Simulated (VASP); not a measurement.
Here is the system:

```
CELL_PARAMETERS angstrom
      0.00000     3.00571     3.00571
      3.00571     0.00000     3.00571
      3.00571     3.00571     0.00000
ATOMIC_POSITIONS crystal
  Cd 0.00000 0.00000 0.00000
  Se 0.25000 0.25000 0.25000
```

Calculation: LDA (Ceperley-Alder, Perdew-Zunger), VASP's LDA PAW potentials (set 64) (plane waves; VASP). Settings: 480 eV cut-off, 10×10×10 Γ-centred mesh, Gaussian smearing of 0.050 eV, potentials Cd Se.

Each row applies one change to this cell, which was relaxed at other settings and keeps the small stress of the first row; at a fixed cut-off the stress holds a Pulay part, so it need not integrate to ΔE exactly. Stress is in GPa, positive when the cell is compressed; gaps are those on the k-mesh, and 0.00 means metallic.

```csv
change,ΔE (meV/atom),σxx,σyy,σzz,"largest shear component, with its sign (GPa)",gap (eV)
none,0.0,0.35,0.35,0.35,0.00,0.44
shear strain γ_xy = +0.5 % with the ions relaxed,0.1,0.35,0.35,0.35,-0.12,0.42
shear strain γ_xy = -0.5 % with the ions relaxed,0.1,0.35,0.35,0.35,0.12,0.42
shear strain γ_xy = +1.0 % with the ions relaxed,0.2,0.35,0.35,0.35,-0.23,0.41
shear strain γ_xy = -1.0 % with the ions relaxed,0.2,0.35,0.35,0.35,0.23,0.41
shear strain γ_xy = +1.5 % with the ions relaxed,0.5,0.34,0.34,0.34,-0.36,0.40
shear strain γ_xy = -1.5 % with the ions relaxed,0.5,0.35,0.35,0.35,0.36,0.40
shear strain γ_xy = +2.0 % with the ions relaxed,0.8,0.34,0.34,0.34,-0.48,0.39
shear strain γ_xy = -2.0 % with the ions relaxed,0.8,0.34,0.34,0.34,0.48,0.39
shear strain γ_xy = +2.5 % with the ions relaxed,1.3,0.34,0.34,0.34,-0.60,0.37
shear strain γ_xy = -2.5 % with the ions relaxed,1.3,0.34,0.34,0.34,0.60,0.37
shear strain γ_xy = +3.0 % with the ions relaxed,1.8,0.34,0.34,0.33,-0.72,0.36
shear strain γ_xy = -3.0 % with the ions relaxed,1.8,0.34,0.34,0.33,0.72,0.36
```

Failed runs are left out, and for metals the shear rows, which the mesh's noise covers.

The compound is CdSe in the zinc blende structure, whereas wurtzite is the usual form.
